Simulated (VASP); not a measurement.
**VASP 6.6.1 run: MgSe**

INCAR

```
ICHARG = 1
SIGMA = 0.02
ISMEAR = -1
LCHARG = .FALSE.
IBRION = -1
NELM = 58
PREC = Accurate
GGA = PE
ISIF = 2
EDIFF = 1E-7
ENCUT = 520
NSW = 0
LASPH = .TRUE.
LWAVE = .FALSE.
NBANDS = 11
LREAL = .FALSE.
```

KPOINTS

```
KPOINTS created by Atomic Simulation Environment
0
Gamma
8 8 8
0 0 0
```

POSCAR

```
Mg Se
 1.0000000000000000
     0.0380613310000000    3.0116028164999999    3.0116028164999999
     3.0116028164999999    0.0380613310000000    3.0116028164999999
     3.0116028164999999    3.0116028164999999    0.0380613310000000
 Mg  Se
   1   1
Cartesian
  0.0065473477746719  0.0065473477746719  0.0065473477746719
  1.5087693932253281  1.5087693932253281  1.5087693932253281
```

The recommended PBE PAW datasets give the neutral cell 8 valence electrons.

Command

```
mpirun -np 1 vasp_std
```

**Question.** How does this run end, and what does it give?

**Answer.** It converged. Results: gap between bands v and c on the k mesh 2.51 eV; least direct gap on the k mesh 2.51 eV; pressure 0.2 GPa. Band v is the last that the valence electrons fill when counted band by band, and c is the next.

OSZICAR

```
N       E                     dE             d eps       ncg     rms          rms(c)
DAV:   1     0.253660234848E+02    0.25366E+02   -0.32313E+03  1438   0.561E+02
DAV:   2    -0.594793871269E+01   -0.31314E+02   -0.29936E+02  1747   0.942E+01
DAV:   3    -0.786248245273E+01   -0.19145E+01   -0.19122E+01  1753   0.255E+01
DAV:   4    -0.787512924830E+01   -0.12647E-01   -0.12646E-01  1652   0.251E+00
DAV:   5    -0.787523433371E+01   -0.10509E-03   -0.10509E-03  1746   0.223E-01    0.297E+00
DAV:   6    -0.754671293903E+01    0.32852E+00   -0.69904E-01  1532   0.293E+00    0.179E+00
DAV:   7    -0.751240811431E+01    0.34305E-01   -0.25721E-01  1652   0.192E+00    0.101E+00
DAV:   8    -0.751797329247E+01   -0.55652E-02   -0.15011E-02  1601   0.635E-01    0.373E-01
DAV:   9    -0.751769803776E+01    0.27525E-03   -0.57404E-04  1652   0.114E-01    0.198E-01
DAV:  10    -0.751781109405E+01   -0.11306E-03   -0.57297E-04  1571   0.996E-02    0.264E-02
DAV:  11    -0.751782420350E+01   -0.13109E-04   -0.62021E-05  1694   0.312E-02    0.288E-02
DAV:  12    -0.751782586972E+01   -0.16662E-05   -0.75764E-06  1673   0.118E-02    0.158E-03
DAV:  13    -0.751782598679E+01   -0.11707E-06   -0.22501E-07  1684   0.235E-03    0.173E-03
DAV:  14    -0.751782599457E+01   -0.77755E-08   -0.28838E-08  1043   0.756E-04
   1 F= -.75178260E+01 E0= -.75178260E+01  d E =-.462118E-11
```

One setting is odd (density file missing or never updated), but here it hardly changes the result.

On sound settings PBE gives a gap of 2.51 eV on its mesh and a pressure of 0.2 GPa for the intended cell. This run's energy (σ→0) differs from it by 0 meV an atom.

Run time: the VASP run behind this (2 atoms in its input) took 26 s on one MPI rank of Intel Xeon Platinum 8488C. The host was shared with other jobs.
